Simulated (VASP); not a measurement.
# BiAs in VASP: notebook

The runs below take BiAs through single point, with PBE.

Everything below comes from runs of VASP 6.6.1. Logs are shortened: lines on timing, memory, paths and dates and some standing lists are left out, and cuts for length are marked.

**1. The structure**

The cell holds a slab with vacuum, 2 atoms: a = 4.004 Å, b = 4.004 Å, c = 14.400 Å, α = 90.00°, β = 90.00°, γ = 120.00°.

The cell was built by a generator and needn't be a form met in nature.

**2. Single point, PBE**

Input file INCAR:

```
SYSTEM = BiAs
ALGO     = Normal         ! electronic algorithm
EDIFF    = 1E-6           ! SCF threshold, eV
ENCUT    = 520            ! plane-wave cutoff, eV
GGA      = PE             ! functional
ISIF     = 2              ! what is computed and relaxed
ISMEAR   = -1             ! smearing method
LASPH    = .True.         ! aspherical terms in the spheres
LCHARG   = .False.        ! write CHGCAR
LREAL    = .False.        ! projectors in reciprocal space
LWAVE    = .False.        ! write WAVECAR
NBANDS   = 17             ! bands
NELM     = 60             ! most SCF steps
PREC     = Accurate       ! precision mode
SIGMA    = 0.05           ! smearing width, eV
```

Input file KPOINTS:

```
k-points
0
Gamma
  7 7 1
  0 0 0
```

Input file POSCAR:

```
BiAs
1.0
    4.0036550999     -0.0000002935      0.0000000000
   -2.0018272958      3.4672671713      0.0000000000
    0.0000000000      0.0000000000     14.4000000000
As Bi
1 1
Direct
    0.3333333333      0.6666666667      0.5537072082
    0.6666666667      0.3333333333      0.4462927918
```

Potentials or basis: VASP PAW PBE potentials, release 64 (As, Bi_d).

Launch:

```
cat potpaw_PBE.64/As/POTCAR potpaw_PBE.64/Bi_d/POTCAR > POTCAR
mpirun -np 1 vasp_std > vasp.out
```

OUTCAR:

```text
SYSTEM = BiAs
   EDIFF = 1E-6
   ENCUT = 520
   GGA = PE
   ISIF = 2
   ISMEAR = -1
   LASPH = .True.
   LREAL = .False.
   NELM = 60
   PREC = Accurate

 ion  position               nearest neighbor table
   1  0.333  0.667  0.554-   2 2.78   2 2.78   2 2.78
   2  0.667  0.333  0.446-   1 2.78   1 2.78   1 2.78

  LATTYP: Found a hexagonal cell.
 ALAT       =     4.0036550999
 C/A-ratio  =     3.5967134133

  Lattice vectors:

 A1 = (   4.0036550999,  -0.0000002935,   0.0000000000)
 A2 = (  -2.0018272958,   3.4672671713,   0.0000000000)
 A3 = (   0.0000000000,   0.0000000000,  14.4000000000)

Analysis of symmetry for initial positions (statically):
=====================================================================
 Subroutine PRICEL returns:
 Original cell was already a primitive cell.

 Routine SETGRP: Setting up the symmetry group for a
 hexagonal supercell.

 Subroutine GETGRP returns: Found  6 space group operations
 (whereof  6 operations were pure point group operations)
 out of a pool of 24 trial point group operations.

The static configuration has the point symmetry C_3v.

Analysis of symmetry for dynamics (positions and initial velocities):
=====================================================================
 Subroutine PRICEL returns:
 Original cell was already a primitive cell.

 Routine SETGRP: Setting up the symmetry group for a
 hexagonal supercell.

 Subroutine GETGRP returns: Found  6 space group operations
 (whereof  6 operations were pure point group operations)
 out of a pool of 24 trial point group operations.

The dynamic configuration has the point symmetry C_3v.

 Subroutine INISYM returns: Found  6 space group operations
 (whereof  6 operations are pure point group operations),
 and found     1 'primitive' translations

----------------------------------------------------------------------------------------

                                     Primitive cell

  volume of cell :     199.8971

  direct lattice vectors                    reciprocal lattice vectors
     4.003655100 -0.000000293  0.000000000     0.249771775  0.144205777  0.000000000
    -2.001827296  3.467267171  0.000000000     0.000000021  0.288411591  0.000000000
     0.000000000  0.000000000 14.400000000     0.000000000  0.000000000  0.069444444

  length of vectors
     4.003655100  4.003655100 14.400000000     0.288411591  0.288411591  0.069444444

  position of ions in fractional coordinates (direct lattice)
     0.333333333  0.666666667  0.553707208
     0.666666667  0.333333333  0.446292792

  ion indices of the primitive-cell ions
   primitive index   ion index
                 1           1
                 2           2

----------------------------------------------------------------------------------------

 KPOINTS: k-points

Automatic generation of k-mesh.
 Grid dimensions read from file:
 generate k-points for:    7    7    1

 Generating k-lattice:

  Cartesian coordinates                     Fractional coordinates (reciprocal lattice)
     0.035681682  0.020600825  0.000000000     0.142857143  0.000000000  0.000000000
     0.000000003  0.041201656  0.000000000     0.000000000  0.142857143  0.000000000
     0.000000000  0.000000000  0.069444444     0.000000000  0.000000000  1.000000000

  Length of vectors
     0.041201656  0.041201656  0.069444444

  Shift w.r.t. Gamma in fractional coordinates (k-lattice)
     0.000000000  0.000000000  0.000000000

 Subroutine IBZKPT returns following result:
 ===========================================

 Found      8 irreducible k-points:

 Following reciprocal coordinates:
            Coordinates               Weight
  0.000000  0.000000  0.000000      1.000000
  0.142857 -0.000000  0.000000      6.000000
  0.285714  0.000000  0.000000      6.000000
  0.428571  0.000000  0.000000      6.000000
  0.142857  0.142857  0.000000      6.000000
  0.285714  0.142857  0.000000     12.000000
  0.428571  0.142857  0.000000      6.000000
  0.285714  0.285714  0.000000      6.000000
   k-points           NKPTS =      8   k-points in BZ     NKDIM =      8   number of bands    NBANDS=     17
   number of dos      NEDOS =    301   number of ions     NIONS =      2
   total plane-waves  NPLWV =  97200
   dimension x,y,z NGX =    30 NGY =   30 NGZ =  108
   dimension x,y,z NGXF=    60 NGYF=   60 NGZF=  216
   ions per type =               1   1
   NGX,Y,Z   is equivalent  to a cutoff of  12.46, 12.46, 12.47 a.u.
   NGXF,Y,Z  is equivalent  to a cutoff of  24.91, 24.91, 24.94 a.u.
 SYSTEM =  BiAs
   PREC   = accura    normal or accurate (medium, high low for compatibility)
   ISTART =      0    job   : 0-new  1-cont  2-samecut
   ICHARG =      2    charge: 1-file 2-atom 10-const
   ISPIN  =      1    spin polarized calculation?
   LNONCOLLINEAR =      F non collinear calculations
   LSORBIT =      F    spin-orbit coupling
   LASPH  =      T    aspherical Exc in radial PAW
   ENCUT  =  520.0 eV  38.22 Ry    6.18 a.u.   7.44  7.44 26.77*2*pi/ulx,y,z
   NELM   =     60;   NELMIN=  2; NELMDL= -5     # of ELM steps
   EDIFF  = 0.1E-05   stopping-criterion for ELM
   LREAL  =      F    real-space projection
   EDIFFG = 0.1E-04   stopping-criterion for IOM
   NSW    =      0    number of steps for IOM
   IBRION =     -1    ionic relax: 0-MD 1-quasi-New 2-CG
   NFREE  =      0    steps in history (QN), initial steepest desc. (CG)
   ISIF   =      2    stress and relaxation
   ISYM   =      2    0-nonsym 1-usesym 2-fastsym
   POTIM  = 0.5000    time-step for ionic-motion
   TEBEG  =    0.0;   TEEND  =   0.0 temperature during run
   PSTRESS=    0.0 pullay stress
   NELECT =      20.0000    total number of electrons
   NUPDOWN=      -1.0000    fix difference up-down
   EMIN   =  10.00;   EMAX   =-10.00  energy-range for DOS
   EFERMI =   0.00;   METHOD = LEGACY
   ISMEAR =    -1;   SIGMA  =   0.05  broadening in eV -4-tet -1-fermi 0-gaus
   EFERMI_NEDOS =   21; number of points for ismear=-14 and -15
   IALGO  =     38    algorithm
   IMIX   =      4    mixing-type and parameters
     AMIX     =   0.40;   BMIX     =  1.00
     AMIX_MAG =   1.60;   BMIX_MAG =  1.00
  volume/ion in A,a.u.               =      99.95       674.49
  Fermi-wavevector in a.u.,A,eV,Ry     =   0.760004  1.436200  7.858813  0.577606
  Thomas-Fermi vector in A             =   1.858925
   LORBIT       =      0    0 simple, 1 ext, 2 COOP (PROOUT), +10 PAW based schemes
   GGA     = PE    functional components
   LHFCALC =     F    Hartree Fock is set to
   AEXX    =    0.0000 exact exchange contribution
   IVDW    =     0    specifies the selected vdW correction
   LEPSILON=     F    determine dielectric tensor
   LRPA    =     F    only Hartree local field effects (RPA)
 non-spin polarized calculation
  energy-cutoff  :      520.00
  volume of cell :      199.90
 maximum number of plane-waves:      5421
 NGX is ok and might be reduce to    30
   NGX = 15   NGY = 15   NGZ = 53

 number of electron      19.9999992 magnetization

 Free energy of the ion-electron system (eV)
  ---------------------------------------------------
  ext. energy  EPLUGINS =         0.00000000
  ---------------------------------------------------
  free energy    TOTEN  =        -8.35762328 eV

  energy without entropy =       -8.35762163  energy(sigma->0) =       -8.35762245

 E-fermi :  -1.3809     XC(G=0):  -3.6833

 val. band max:       -1.9293074480   @ k =   0.0000   0.0000   0.0000
 cond. band min:      -0.8660373155   @ k =   0.0000   0.0000   0.0000
 fundamental gap:      1.0632701325
 Fermi energy:        -1.3808883395

 k-point     1 :       0.0000    0.0000    0.0000
  band No.  band energies     occupation
      1     -24.2303      2.00000
      2     -24.2303      2.00000
      3     -24.1663      2.00000
      4     -24.1663      2.00000
      5     -24.1637      2.00000
      6     -14.5468      2.00000
      7      -9.5534      2.00000
      8      -2.4320      2.00000
      9      -1.9293      1.99997
     10      -1.9293      1.99997
     11      -0.8660      0.00007
     12       1.3120      0.00000
     13       1.3120      0.00000
     14       2.3194      0.00000
     15       2.8168      0.00000
     16       4.2105      0.00000
     17       5.5104      0.00000

 k-point     2 :       0.1429   -0.0000    0.0000
  band No.  band energies     occupation
      1     -24.2325      2.00000
      2     -24.2232      2.00000
      3     -24.1706      2.00000
      4     -24.1670      2.00000
      5     -24.1591      2.00000
      6     -14.3274      2.00000
      7      -9.6146      2.00000
      8      -3.4355      2.00000
      9      -2.3709      2.00000
     10      -2.3255      2.00000
     11      -0.0833      0.00000
     12       1.0686      0.00000
     13       1.6445      0.00000
     14       2.6308      0.00000
     15       3.0816      0.00000
     16       4.5099      0.00000
     17       5.6305      0.00000

 k-point     3 :       0.2857    0.0000    0.0000
  band No.  band energies     occupation
      1     -24.2384      2.00000
      2     -24.2074      2.00000
      3     -24.1794      2.00000
      4     -24.1681      2.00000
      5     -24.1485      2.00000
      6     -13.7018      2.00000
      7      -9.9970      2.00000
      8      -4.7317      2.00000
      9      -2.9807      2.00000
     10      -2.5720      2.00000
     11      -0.5901      0.00000
     12       1.4990      0.00000
     13       1.9767      0.00000
     14       3.2637      0.00000
     15       3.6782      0.00000
     16       4.7074      0.00000
     17       5.7359      0.00000

 k-point     4 :       0.4286    0.0000    0.0000
  band No.  band energies     occupation
      1     -24.2439      2.00000
      2     -24.1958      2.00000
      3     -24.1861      2.00000
      4     -24.1678      2.00000
      5     -24.1396      2.00000
      6     -12.8668      2.00000
      7     -10.8023      2.00000
      8      -5.0430      2.00000
      9      -3.3879      2.00000
     10      -3.2519      2.00000
     11      -0.3332      0.00000
     12       1.0174      0.00000
     13       2.0076      0.00000
     14       3.7336      0.00000
     15       4.5851      0.00000
     16       5.0309      0.00000
     17       5.7696      0.00000

 k-point     5 :       0.1429    0.1429    0.0000
  band No.  band energies     occupation
      1     -24.2344      2.00000
      2     -24.2140      2.00000
      3     -24.1763      2.00000
      4     -24.1686      2.00000
      5     -24.1515      2.00000
      6     -13.9026      2.00000
      7      -9.8368      2.00000
      8      -4.3133      2.00000
      9      -3.3465      2.00000
     10      -2.3571      2.00000
     11       0.2209      0.00000
     12       1.0325      0.00000
     13       1.8647      0.00000
     14       3.1211      0.00000
     15       3.5278      0.00000
     16       4.5519      0.00000
     17       5.6095      0.00000

 k-point     6 :       0.2857    0.1429    0.0000
  band No.  band energies     occupation
      1     -24.2370      2.00000
      2     -24.2034      2.00000
      3     -24.1824      2.00000
      4     -24.1702      2.00000
      5     -24.1422      2.00000
      6     -13.1319      2.00000
      7     -10.4872      2.00000
      8      -4.8551      2.00000
      9      -4.0926      2.00000
     10      -2.7956      2.00000
     11       0.1751      0.00000
     12       1.2478      0.00000
     13       1.6757      0.00000
     14       3.8467      0.00000
     15       4.3937      0.00000
     16       4.8445      0.00000
     17       5.9333      0.00000

 k-point     7 :       0.4286    0.1429    0.0000
  band No.  band energies     occupation
      1     -24.2387      2.00000
      2     -24.1988      2.00000
      3     -24.1847      2.00000
      4     -24.1701      2.00000
      5     -24.1384      2.00000
      6     -12.5000      2.00000
      7     -11.1216      2.00000
      8      -5.0808      2.00000
      9      -3.9340      2.00000
     10      -3.4007      2.00000
     11       0.3360      0.00000
     12       1.0936      0.00000
     13       1.5873      0.00000
     14       4.0129      0.00000
     15       5.3901      0.00000
     16       5.5573      0.00000
     17       5.8725      0.00000

 k-point     8 :       0.2857    0.2857    0.0000
  band No.  band energies     occupation
      1     -24.2301      2.00000
      2     -24.2056      2.00000
      3     -24.1808      2.00000
      4     -24.1745      2.00000
      5     -24.1389      2.00000
      6     -12.3282      2.00000
      7     -11.2288      2.00000
      8      -5.2631      2.00000
      9      -4.1637      2.00000
     10      -3.3533      2.00000
     11       0.0485      0.00000
     12       1.3637      0.00000
     13       2.0593      0.00000
     14       4.9017      0.00000
     15       5.2343      0.00000
     16       5.4829      0.00000
     17       5.9247      0.00000

------------------------ aborting loop because EDIFF is reached ----------------------------------------

  FORCE on cell =-STRESS in cart. coord.  units (eV):
  Direction    XX          YY          ZZ          XY          YZ          ZX
  --------------------------------------------------------------------------------------
  -------------------------------------------------------------------------------------
  Total       -0.0042817     -0.0042817      0.0357295      0.0000000      0.0000000     -0.0000000
  in kB       -0.0343181     -0.0343181      0.2863727      0.0000000      0.0000000     -0.0000000
  external PRESSURE =       0.0725788 kB  Pullay stress =       0.0000000 kB

 VOLUME and BASIS-vectors are now :
 -----------------------------------------------------------------------------
  energy-cutoff  :      520.00
  volume of cell :      199.90
      direct lattice vectors                 reciprocal lattice vectors
     4.003655100 -0.000000293  0.000000000     0.249771775  0.144205777  0.000000000
    -2.001827296  3.467267171  0.000000000     0.000000021  0.288411591  0.000000000
     0.000000000  0.000000000 14.400000000     0.000000000  0.000000000  0.069444444

 POSITION                                       TOTAL-FORCE (eV/Angst)
 -----------------------------------------------------------------------------------
      0.00000      2.31151      7.97338        -0.000000      0.000000      0.037891
      2.00183      1.15576      6.42662         0.000000     -0.000000     -0.037891
 -----------------------------------------------------------------------------------
    total drift:                               -0.000000      0.000000     -0.000352

  FREE ENERGIE OF THE ION-ELECTRON SYSTEM (eV)
  ---------------------------------------------------
  free  energy   TOTEN  =        -8.3576232764 eV

  energy  without entropy=       -8.3576216255  energy(sigma->0) =       -8.35762245
```

Wall time 23 s (1 thread of AMD EPYC 9R45 (Zen 5), shared host); peak memory 0.27 GiB.

Results:

```yaml
Free_energy: -8.3576 eV
Largest_force: 0.038 eV/Å
Band_gap_on_the_k_mesh: 1.06 eV, direct
```

Forces in eV/Å, atoms in the order of the input:
```
As   0.000  0.000  0.038
Bi   0.000  0.000 -0.038
```

Caveat: spin-orbit coupling is left out, which as a rule narrows the gap of such compounds by several tenths of an eV.

**3. Single point, PBE**

This run uses another cell than the first one, of 100.32 Å³/atom, 1.004 times its volume.

Input file INCAR:

```
SYSTEM = BiAs
PREC = Accurate
ENCUT = 520
EDIFF = 1E-6
ISMEAR = -1
SIGMA = 0.05
LREAL = .False.
LASPH = .True.
NELM = 80
ALGO = Normal
ISIF = 2
LWAVE = .False.
LCHARG = .False.
GGA = PE
NBANDS = 17
```

Input file KPOINTS:

```
regular mesh
0
Gamma
  7 7 1
  0 0 0
```

Input file POSCAR:

```
BiAs
1.0
    4.0110873315     -0.0000002940      0.0000000000
   -2.0055434111      3.4737036729      0.0000000000
    0.0000000000      0.0000000000     14.4000000000
As Bi
1 1
Direct
    0.3333333333      0.6666666667      0.5536803258
    0.6666666667      0.3333333333      0.4463196742
```

Potentials or basis: VASP PAW PBE potentials, release 64 (As, Bi_d).

Launch:

```
cat potpaw_PBE.64/As/POTCAR potpaw_PBE.64/Bi_d/POTCAR > POTCAR
mpirun -np 1 vasp_std > vasp.out
```

OUTCAR:

```text
SYSTEM = BiAs
   PREC = Accurate
   ENCUT = 520
   EDIFF = 1E-6
   ISMEAR = -1
   LREAL = .False.
   LASPH = .True.
   NELM = 80
   ISIF = 2
   GGA = PE

 ion  position               nearest neighbor table
   1  0.333  0.667  0.554-   2 2.78   2 2.78   2 2.78
   2  0.667  0.333  0.446-   1 2.78   1 2.78   1 2.78

  LATTYP: Found a hexagonal cell.
 ALAT       =     4.0110873315
 C/A-ratio  =     3.5900489842

  Lattice vectors:

[... 327 lines left out ...]
     17       5.8989      0.00000

------------------------ aborting loop because EDIFF is reached ----------------------------------------

  FORCE on cell =-STRESS in cart. coord.  units (eV):
  Direction    XX          YY          ZZ          XY          YZ          ZX
  --------------------------------------------------------------------------------------
  -------------------------------------------------------------------------------------
  Total       -0.0848736     -0.0848736      0.0083562     -0.0000000      0.0000000      0.0000000
  in kB       -0.6777439     -0.6777439      0.0667273     -0.0000000      0.0000000      0.0000000
  external PRESSURE =      -0.4295869 kB  Pullay stress =       0.0000000 kB

 VOLUME and BASIS-vectors are now :
 -----------------------------------------------------------------------------
  energy-cutoff  :      520.00
  volume of cell :      200.64
      direct lattice vectors                 reciprocal lattice vectors
     4.011087331 -0.000000294  0.000000000     0.249308968  0.143938575  0.000000000
    -2.005543411  3.473703673  0.000000000     0.000000021  0.287877187  0.000000000
     0.000000000  0.000000000 14.400000000     0.000000000  0.000000000  0.069444444

 POSITION                                       TOTAL-FORCE (eV/Angst)
 -----------------------------------------------------------------------------------
      0.00000      2.31580      7.97300         0.000000      0.000000      0.020402
      2.00554      1.15790      6.42700        -0.000000     -0.000000     -0.020402
 -----------------------------------------------------------------------------------
    total drift:                               -0.000000      0.000000     -0.000402

  FREE ENERGIE OF THE ION-ELECTRON SYSTEM (eV)
  ---------------------------------------------------
  free  energy   TOTEN  =        -8.3575029711 eV

  energy  without entropy=       -8.3575011998  energy(sigma->0) =       -8.35750209
```

OSZICAR:

```text
N       E                     dE             d eps       ncg     rms          rms(c)
DAV:   1     0.132340764008E+03    0.13234E+03   -0.90157E+03   304   0.916E+02
DAV:   2     0.300241335446E+01   -0.12934E+03   -0.12503E+03   323   0.222E+02
DAV:   3    -0.824845617259E+01   -0.11251E+02   -0.11211E+02   330   0.799E+01
[... 11 lines left out ...]
DAV:  15    -0.835746597855E+01   -0.11401E-03   -0.67948E-06   299   0.105E-02    0.176E-03
DAV:  16    -0.835748804672E+01   -0.22068E-04   -0.10827E-06   260   0.457E-03    0.152E-03
DAV:  17    -0.835750090212E+01   -0.12855E-04   -0.12968E-06   228   0.532E-03    0.687E-04
DAV:  18    -0.835750248628E+01   -0.15842E-05   -0.20344E-07   272   0.268E-03    0.559E-04
DAV:  19    -0.835750297111E+01   -0.48483E-06   -0.81474E-08   232   0.153E-03
   1 F= -.83575030E+01 E0= -.83575021E+01  d E =-.177126E-05
```

Run time: 23 s. Hardware: 1 thread of AMD EPYC 9R45 (Zen 5), shared host; peak memory 0.27 GiB.

What came out:

- Free energy: -8.3575 eV
- Largest force: 0.020 eV/Å
- Band gap on the k mesh: 1.06 eV, direct

Forces on the atoms (eV/Å):
```
As   0.000  0.000  0.020
Bi   0.000  0.000 -0.020
```

Levels at points of the mesh, in eV from the valence-band top:
| k point | band 7 | band 8 | band 9 | band 10 | band 11 | band 12 | band 13 | band 14 |
| --- | --- | --- | --- | --- | --- | --- | --- | --- |
| (0.00, 0.00, 0.00) | -7.61 | -0.48 | 0.00 | 0.00 | 1.06 | 3.24 | 3.24 | 4.26 |

Caveat: spin-orbit coupling is left out, which as a rule narrows the gap of such compounds by several tenths of an eV.
